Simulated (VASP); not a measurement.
# Ni6Ge2B in VASP: single point with r2SCAN

Aim: the single point of Ni6Ge2B with r2SCAN.

All numbers are computed with VASP 6.6.1; they aren't measurements. Logs are shortened: lines on timing, memory, paths and dates and some standing lists are left out, and cuts for length are marked.

## 1. The cell of the first run

The typed cell holds 9 atoms: a = 6.226 Å, b = 6.226 Å, c = 2.952 Å, α = 90.00°, β = 90.00°, γ = 120.00°.

## 2. Single point, r2SCAN

File POSCAR:

```
Ni6Ge2B
1.0
    6.2257880000      0.0000000000      0.0000000000
   -3.1128940000      5.3916950000      0.0000000000
    0.0000000000      0.0000000000      2.9522780000
B Ge Ni
1 2 6
Direct
    0.0000000000      0.0000000000      0.5000000000
    0.3333000000      0.6667000000      0.0000000000
    0.6667000000      0.3333000000      0.0000000000
    0.6080000000      0.0000000000      0.5000000000
    0.3920000000      0.3920000000      0.5000000000
    0.0000000000      0.6080000000      0.5000000000
    0.2470000000      0.0000000000      0.0000000000
    0.7530000000      0.7530000000      0.0000000000
    0.0000000000      0.2470000000      0.0000000000
```

File INCAR.step1:

```
PREC = Accurate
ENCUT = 520
ISMEAR = 1
SIGMA = 0.0459
LREAL = False
LASPH = True
NELM = 60
NBANDS = 56
GGA = PE
ALGO = Normal
EDIFF = 1E-4
LWAVE = True
LCHARG = False
```

File INCAR.step2:

```
PREC = Accurate
ENCUT = 520
EDIFF = 1E-7
ISMEAR = 1
SIGMA = 0.0459
LREAL = False
LASPH = True
NELM = 60
ALGO = Normal
ISIF = 2
LWAVE = False
LCHARG = False
METAGGA = R2SCAN
LMIXTAU = True
NBANDS = 56
ISTART = 1
```

File KPOINTS:

```
regular mesh
0
Gamma
  5 5 9
```

Potentials or basis: VASP PAW PBE potentials, release 64 (B, Ge_d, Ni).

On the command line:

```sh
$ cat potpaw_PBE.64/B/POTCAR potpaw_PBE.64/Ge_d/POTCAR potpaw_PBE.64/Ni/POTCAR > POTCAR
$ cp INCAR.step1 INCAR
$ mpirun -np 1 vasp_std > vasp.out
$ cp INCAR.step2 INCAR
$ mpirun -np 1 vasp_std > vasp.out
```

OUTCAR:

```text
PREC = Accurate
   ENCUT = 520
   EDIFF = 1E-7
   ISMEAR = 1
   LREAL = False
   LASPH = True
   NELM = 60
   ISIF = 2
   METAGGA = R2SCAN
   ISTART = 1

 ion  position               nearest neighbor table
   1  0.000  0.000  0.500-   7 2.13   7 2.13   9 2.13   8 2.13   8 2.13   9 2.13   4 2.44   5 2.44
                             6 2.44
   2  0.333  0.667  0.000-   7 2.39   9 2.39   8 2.39   6 2.42   6 2.42   4 2.42   4 2.42   5 2.42
                             5 2.42
   3  0.667  0.333  0.000-   9 2.39   7 2.39   8 2.39   4 2.42   4 2.42   6 2.42   6 2.42   5 2.42
                             5 2.42
   4  0.608  0.000  0.500-   3 2.42   3 2.42   2 2.42   2 2.42   1 2.44   8 2.60   9 2.60   8 2.60
                             9 2.60   7 2.69   7 2.69
   5  0.392  0.392  0.500-   3 2.42   3 2.42   2 2.42   2 2.42   1 2.44   9 2.60   9 2.60   7 2.60
                             7 2.60   8 2.69   8 2.69
   6  0.000  0.608  0.500-   2 2.42   2 2.42   3 2.42   3 2.42   1 2.44   8 2.60   8 2.60   7 2.60
                             7 2.60   9 2.69   9 2.69
   7  0.247  0.000  0.000-   1 2.13   1 2.13   2 2.39   3 2.39   6 2.60   5 2.60   5 2.60   6 2.60
                             9 2.66   8 2.66   4 2.69   4 2.69
   8  0.753  0.753  0.000-   1 2.13   1 2.13   2 2.39   3 2.39   6 2.60   6 2.60   4 2.60   4 2.60
                             7 2.66   9 2.66   5 2.69   5 2.69
   9  0.000  0.247  0.000-   1 2.13   1 2.13   3 2.39   2 2.39   5 2.60   5 2.60   4 2.60   4 2.60
                             7 2.66   8 2.66   6 2.69   6 2.69

  LATTYP: Found a hexagonal cell.
 ALAT       =     6.2257880000
 C/A-ratio  =     0.4742014987

  Lattice vectors:

 A1 = (   6.2257880000,   0.0000000000,   0.0000000000)
 A2 = (  -3.1128940000,   5.3916950000,   0.0000000000)
 A3 = (   0.0000000000,   0.0000000000,   2.9522780000)

Analysis of symmetry for initial positions (statically):
=====================================================================
 Subroutine PRICEL returns:
 Original cell was already a primitive cell.

 Routine SETGRP: Setting up the symmetry group for a
 hexagonal supercell.

 Subroutine GETGRP returns: Found  4 space group operations
 (whereof  4 operations were pure point group operations)
 out of a pool of 24 trial point group operations.

The static configuration has the point symmetry C_2v.

Analysis of symmetry for dynamics (positions and initial velocities):
=====================================================================
 Subroutine PRICEL returns:
 Original cell was already a primitive cell.

 Routine SETGRP: Setting up the symmetry group for a
[... 125 lines left out ...]
   NFREE  =      0    steps in history (QN), initial steepest desc. (CG)
   ISIF   =      2    stress and relaxation
   ISYM   =      2    0-nonsym 1-usesym 2-fastsym
   POTIM  = 0.5000    time-step for ionic-motion
   TEBEG  =    0.0;   TEEND  =   0.0 temperature during run
   PSTRESS=    0.0 pullay stress
   NELECT =      91.0000    total number of electrons
   NUPDOWN=      -1.0000    fix difference up-down
   EMIN   =  10.00;   EMAX   =-10.00  energy-range for DOS
   EFERMI =   0.00;   METHOD = LEGACY
   ISMEAR =     1;   SIGMA  =   0.05  broadening in eV -4-tet -1-fermi 0-gaus
   EFERMI_NEDOS =   21; number of points for ismear=-14 and -15
   IALGO  =     38    algorithm
   IMIX   =      4    mixing-type and parameters
     AMIX     =   0.40;   BMIX     =  1.00
     AMIX_MAG =   1.60;   BMIX_MAG =  1.00
  volume/ion in A,a.u.               =      11.01        74.31
  Fermi-wavevector in a.u.,A,eV,Ry     =   1.591218  3.006966 34.449604  2.531974
  Thomas-Fermi vector in A             =   2.689792
   LORBIT       =      0    0 simple, 1 ext, 2 COOP (PROOUT), +10 PAW based schemes
   METAGGA = R2SCAN    functional components
   LHFCALC =     F    Hartree Fock is set to
   AEXX    =    0.0000 exact exchange contribution
   IVDW    =     0    specifies the selected vdW correction
   LEPSILON=     F    determine dielectric tensor
   LRPA    =     F    only Hartree local field effects (RPA)
 non-spin polarized calculation
 Methfessel and Paxton  Order N= 1 SIGMA  =   0.05
  energy-cutoff  :      520.00
  volume of cell :       99.10
 maximum number of plane-waves:      2687
 NGX is ok and might be reduce to    48
   NGX = 23   NGY = 23   NGZ = 11

 number of electron      90.9999965 magnetization

 Free energy of the ion-electron system (eV)
  ---------------------------------------------------
  ext. energy  EPLUGINS =         0.00000000
  ---------------------------------------------------
  free energy    TOTEN  =      -109.17577826 eV

  energy without entropy =     -109.17468581  energy(sigma->0) =     -109.17541411

 E-fermi :   9.3107     XC(G=0): -14.3051

 val. band max:        9.3035690970   @ k =  -0.4000   0.4000   0.1111
 cond. band min:       9.3131538376   @ k =  -0.4000   0.4000   0.3333
 fundamental gap:      0.0095847407
 Fermi energy:         9.3106943530

 k-point     1 :       0.0000    0.0000    0.0000
  band No.  band energies     occupation
      1     -16.0232      2.00000
      2     -16.0131      2.00000
      3     -15.9330      2.00000
      4     -15.9330      2.00000
      5     -15.9290      2.00000
      6     -15.9290      2.00000
[... 1405 lines left out ...]
     55      15.9309      0.00000
     56      16.7430      0.00000

 [... further k-points ...]
[... 5 lines left out ...]
  --------------------------------------------------------------------------------------
  -------------------------------------------------------------------------------------
  Total       -4.8143145     -4.8141138     -4.4544638      0.0001807      0.0000000      0.0000000
  in kB      -77.8337839    -77.8305391    -72.0160203      0.0029209      0.0000000      0.0000000
  external PRESSURE =     -75.8934478 kB  Pullay stress =       0.0000000 kB

 VOLUME and BASIS-vectors are now :
 -----------------------------------------------------------------------------
  energy-cutoff  :      520.00
  volume of cell :       99.10
      direct lattice vectors                 reciprocal lattice vectors
     6.225788000  0.000000000  0.000000000     0.160622238  0.092735216  0.000000000
    -3.112894000  5.391695000  0.000000000     0.000000000  0.185470432  0.000000000
     0.000000000  0.000000000  2.952278000     0.000000000  0.000000000  0.338721489

 POSITION                                       TOTAL-FORCE (eV/Angst)
 -----------------------------------------------------------------------------------
      0.00000      0.00000      1.47614        -0.000105     -0.000181      0.000000
     -0.00031      3.59464      0.00000         0.004108     -0.002687      0.000000
      3.11321      1.79705      0.00000        -0.004381      0.002215      0.000000
      3.78528      0.00000      1.47614         0.565572     -0.000732      0.000000
      1.22025      2.11354      1.47614        -0.281813     -0.488115      0.000000
     -1.89264      3.27815      1.47614        -0.283420      0.489434      0.000000
      1.53777      0.00000      0.00000        -1.035116      0.001194      0.000000
      2.34401      4.05995      0.00000         0.516562      0.894712      0.000000
     -0.76888      1.33175      0.00000         0.518592     -0.895841      0.000000
 -----------------------------------------------------------------------------------
    total drift:                               -0.000010     -0.000023     -0.000001

  FREE ENERGIE OF THE ION-ELECTRON SYSTEM (eV)
  ---------------------------------------------------
  free  energy   TOTEN  =      -109.1757782593 eV

  energy  without entropy=     -109.1746858099  energy(sigma->0) =     -109.17541411
```

OUTCAR.step1:

```text
PREC = Accurate
   ENCUT = 520
   ISMEAR = 1
   LREAL = False
   LASPH = True
[... 1674 lines left out ...]
     -1.89264      3.27815      1.47614        -0.292493      0.505141      0.000000
      1.53777      0.00000      0.00000        -1.028307      0.001020      0.000000
      2.34401      4.05995      0.00000         0.513299      0.889061      0.000000
     -0.76888      1.33175      0.00000         0.515037     -0.890031      0.000000
 -----------------------------------------------------------------------------------
    total drift:                                0.000109      0.000184     -0.000001

  FREE ENERGIE OF THE ION-ELECTRON SYSTEM (eV)
  ---------------------------------------------------
  free  energy   TOTEN  =       -51.2119914406 eV

  energy  without entropy=      -51.2112931661  energy(sigma->0) =      -51.21175868
```

OSZICAR.step1:

```text
N       E                     dE             d eps       ncg     rms          rms(c)
DAV:   1     0.902460093695E+03    0.90246E+03   -0.38266E+04  5688   0.362E+03
DAV:   2     0.109411087787E+03   -0.79305E+03   -0.75548E+03  5040   0.838E+02
DAV:   3    -0.477802140811E+02   -0.15719E+03   -0.15117E+03  5080   0.250E+02
DAV:   4    -0.587302251233E+02   -0.10950E+02   -0.10830E+02  5776   0.729E+01
DAV:   5    -0.589807839138E+02   -0.25056E+00   -0.25047E+00  5520   0.116E+01    0.268E+01
DAV:   6    -0.598165912385E+02   -0.83581E+00   -0.10515E+02  5992   0.106E+02    0.279E+01
DAV:   7    -0.513626673859E+02    0.84539E+01   -0.32599E+01  5728   0.861E+01    0.101E+01
DAV:   8    -0.522520096680E+02   -0.88934E+00   -0.10397E+01  6112   0.611E+01    0.118E+01
DAV:   9    -0.512290944111E+02    0.10229E+01   -0.28301E+00  5824   0.351E+01    0.248E+00
DAV:  10    -0.512143661753E+02    0.14728E-01   -0.72178E-01  5816   0.768E+00    0.867E-01
DAV:  11    -0.512145447354E+02   -0.17856E-03   -0.56864E-02  6048   0.292E+00    0.845E-01
DAV:  12    -0.512123031438E+02    0.22416E-02   -0.23474E-02  5336   0.264E+00    0.519E-01
DAV:  13    -0.512123554899E+02   -0.52346E-04   -0.43748E-03  6600   0.108E+00    0.269E-01
DAV:  14    -0.512121562354E+02    0.19925E-03   -0.22178E-03  5552   0.925E-01    0.182E-01
DAV:  15    -0.512119821227E+02    0.17411E-03   -0.91383E-04  5216   0.529E-01    0.495E-02
DAV:  16    -0.512119914406E+02   -0.93179E-05   -0.15692E-04  3080   0.121E-01
   1 F= -.51211991E+02 E0= -.51211759E+02  d E =-.698275E-03
```

It took 19 min on 1 thread of Intel Xeon 8481C, shared host; peak memory 0.38 GiB.

What came out:

| Property | Result |
| --- | --- |
| Free energy | -109.1758 eV |
| Pressure | -7.6 GPa |
| Largest force | 1.035 eV/Å |
| Band gap on the k mesh | zero (an odd number of electrons rules out a gap without spin polarisation) |

Forces in eV/Å, atoms in the order of the input:
```
B    0.000  0.000  0.000
Ge   0.004 -0.003  0.000
Ge  -0.004  0.002  0.000
Ni   0.566 -0.001  0.000
Ni  -0.282 -0.488  0.000
Ni  -0.283  0.489  0.000
Ni  -1.035  0.001  0.000
Ni   0.517  0.895  0.000
Ni   0.519 -0.896  0.000
```

Caveat: the cell stands under tension; the PAW data sets were made with another functional, which shifts forces and pressure a little.
